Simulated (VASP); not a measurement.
These are PBE GGA, VASP's PBE PAW potentials (set 64) (plane waves; VASP) values and carry that method's errors.

VASP input:

INCAR:
```
# general
SYSTEM =EuO
PREC   =Accurate
ENCUT  =600
LREAL  =.False.
LASPH  =.True.

# electronic loop
EDIFF  =1E-7
NELM   =100
ALGO   =Normal
LMAXMIX=6

# smearing
ISMEAR =0
SIGMA  =0.05

# functional
GGA    =PE

# ions
IBRION =2
NSW    =40
ISIF   =3
EDIFFG =-0.01
PSTRESS=10

# output
LWAVE  =.False.
LCHARG =.False.
```

### POSCAR
```
EuO
1.0
  0.0000000000   2.4809169147   2.4809169147
  2.4809169147   0.0000000000   2.4809169147
  2.4809169147   2.4809169147   0.0000000000
Eu O
1 1
direct
  0.0000000000   0.0000000000   0.0000000000
  0.5000000000   0.5000000000   0.5000000000
```

### KPOINTS
```
Automatic mesh
0
Gamma
8 8 8
0 0 0
```

POTCAR, in this order: Eu_2 O (PBE.64 set). Program: vasp_std.

The 4f electrons are frozen in the core of the lanthanide potential, so 4f levels, which can set the real gap, and their magnetism are missing.

What does the run give for the energy per atom (σ→0), band gap (on the k-mesh)?

- energy per atom (σ→0) = -6.611 eV/atom
- band gap (on the k-mesh) = 2.70 eV

File OSZICAR:
```
...
DAV:   8    -0.132221586652E+02   -0.10970E-01   -0.82437E-02   987   0.383E+00    0.567E-01
DAV:   9    -0.132219303437E+02    0.22832E-03   -0.28279E-03   819   0.514E-01    0.128E-01
DAV:  10    -0.132223340043E+02   -0.40366E-03   -0.68308E-04   919   0.314E-01    0.900E-02
DAV:  11    -0.132223357448E+02   -0.17405E-05   -0.34197E-05  1007   0.790E-02    0.320E-02
DAV:  12    -0.132223409061E+02   -0.51613E-05   -0.83913E-06   713   0.284E-02    0.168E-03
DAV:  13    -0.132223410343E+02   -0.12814E-06   -0.25418E-07   893   0.563E-03    0.963E-04
DAV:  14    -0.132223411024E+02   -0.68096E-07   -0.22757E-08   435   0.148E-03
   1 F= -.13031727E+02 E0= -.13031727E+02  d E =-.130317E+02
```

The compound is EuO in the rock salt structure. It was relaxed first under an external pressure of 1 GPa. With PSTRESS set, F and E0 in the last line of OSZICAR include the pressure–volume term, so they are enthalpies per cell. The energy per atom above leaves that term out.
